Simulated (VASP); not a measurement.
Consider the following.

```
CELL_PARAMETERS angstrom
      0.00000     2.94714     2.94714
      2.94714     0.00000     2.94714
      2.94714     2.94714     0.00000
ATOMIC_POSITIONS crystal
  Al 0.25000 0.25000 0.25000
  Al 0.75000 0.75000 0.75000
  Pt 0.00000 0.00000 0.00000
```

These are PBEsol GGA, VASP's PBE PAW potentials (set 64) (plane waves; VASP) values and carry that method's errors. Numerical set-up: 480 eV cut-off, 14×14×14 Γ-centred mesh, first-order Methfessel-Paxton smearing of 0.10 eV, potentials Al Pt.

Each row applies one change to this cell, which was relaxed at other settings and keeps the small stress of the first row; at a fixed cut-off the stress holds a Pulay part, so it need not integrate to ΔE exactly. Stress is in GPa, positive when the cell is compressed.

| change | ΔE (meV/atom) | σxx | σyy | σzz | largest shear component, with its sign (GPa) | largest force (eV/Å) |
|---|---|---|---|---|---|---|
| none | 0.0 | 0.07 | 0.07 | 0.07 | 0.00 | 0.000 |
| uniaxial strain of +0.5 % along z | 0.2 | -0.51 | -0.51 | -0.85 | 0.00 | 0.000 |
| uniaxial strain of -0.5 % along z | 0.3 | 0.66 | 0.66 | 1.02 | 0.00 | 0.000 |
| uniaxial strain of +1.0 % along z | 0.9 | -1.07 | -1.07 | -1.74 | 0.00 | 0.000 |
| uniaxial strain of -1.0 % along z | 1.1 | 1.26 | 1.26 | 2.01 | 0.00 | 0.000 |
| uniaxial strain of +1.5 % along z | 2.0 | -1.61 | -1.61 | -2.60 | 0.00 | 0.000 |
| uniaxial strain of +2.0 % along z | 3.6 | -2.14 | -2.14 | -3.45 | 0.00 | 0.000 |

Failed runs are left out, and for metals the shear rows, which the mesh's noise covers.

The compound is PtAl2 in the fluorite structure.
